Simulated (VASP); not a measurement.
Calculation: PBEsol GGA, VASP's PBE PAW potentials (set 64) (plane waves; VASP 6.6.1).

The input files of a VASP run:

File POSCAR:
```
HgO
1
    3.6186050000     0.0000000000     0.0000000000
   -1.8093020000     3.1338040000     0.0000000000
    0.0000000000     0.0000000000     8.8442050000
Hg O
3 3
Direct
  0.2402700000   0.2402700000   0.5000000000
  0.7597300000   0.0000000000   0.8333330000
  0.0000000000   0.7597300000   0.1666670000
  0.5406100000   0.5406100000   0.0000000000
  0.4593900000   0.0000000000   0.3333330000
  0.0000000000   0.4593900000   0.6666670000
```

KPOINTS:
```
Automatic mesh
0
Gamma
7 7 3
0 0 0
```

KPOINTS_OPT:
```
k-points along high-symmetry lines
6
Line-mode
Reciprocal
  0.000000   0.000000   0.000000 ! GAMMA
  0.500000   0.000000   0.000000 ! M

  0.500000   0.000000   0.000000 ! M
  0.333333   0.333333   0.000000 ! K

  0.333333   0.333333   0.000000 ! K
  0.000000   0.000000   0.000000 ! GAMMA

  0.000000   0.000000   0.000000 ! GAMMA
  0.000000   0.000000   0.500000 ! A

  0.000000   0.000000   0.500000 ! A
  0.500000   0.000000   0.500000 ! L

  0.500000   0.000000   0.500000 ! L
  0.333333   0.333333   0.500000 ! H

  0.333333   0.333333   0.500000 ! H
  0.000000   0.000000   0.500000 ! A

  0.500000   0.000000   0.500000 ! L
  0.500000   0.000000   0.000000 ! M

  0.333333   0.333333   0.500000 ! H
  0.333333   0.333333   0.000000 ! K
```

### INCAR
```
ALGO = Normal
EDIFF = 1E-6
ENCUT = 400
GGA = PS
ISIF = 2
ISMEAR = 0
LASPH = .True.
LCHARG = .False.
LMAXMIX = 6
LREAL = .False.
LWAVE = .False.
NELM = 100
PREC = Accurate
SIGMA = 0.01
SYSTEM = HgO
```

POTCAR, in this order: Hg O (PBE.64 set). Program: vasp_std.

At this cut-off the stress carries a Pulay error, which pulls relaxed volumes low. The path is coarsely sampled, so an indirect gap can come out somewhat too large. Unless said otherwise, spin-orbit coupling is left out, though it shifts the bands of the heavy elements here.

Question: What does the run give for the energy per atom (σ→0), pressure, band gap (over mesh and band path)?

Answer: 
| Property | Value |
|---|---|
| energy per atom (σ→0) | -3.204 eV/atom |
| band gap (over mesh and band path) | 1.22 eV |
| pressure | -4.79 GPa |

### OSZICAR
```
...
DAV:  11    -0.192214772741E+02   -0.11097E-04   -0.13347E-03  1560   0.226E-01    0.875E-02
DAV:  12    -0.192214639201E+02    0.13354E-04   -0.31018E-04  1480   0.114E-01    0.180E-02
DAV:  13    -0.192214657518E+02   -0.18317E-05   -0.22789E-05  1400   0.308E-02    0.591E-03
DAV:  14    -0.192214660874E+02   -0.33565E-06   -0.16738E-06   968   0.762E-03
   1 F= -.19221466E+02 E0= -.19221466E+02  d E =-.245394E-35
       N       E                     dE             ncg
       N       E                     dE             ncg
       N       E                     dE             ncg
```

The structure comes from a computed database's HgO entry (P3_121); how it stands against other phases isn't given here. The cell was not relaxed at this level.
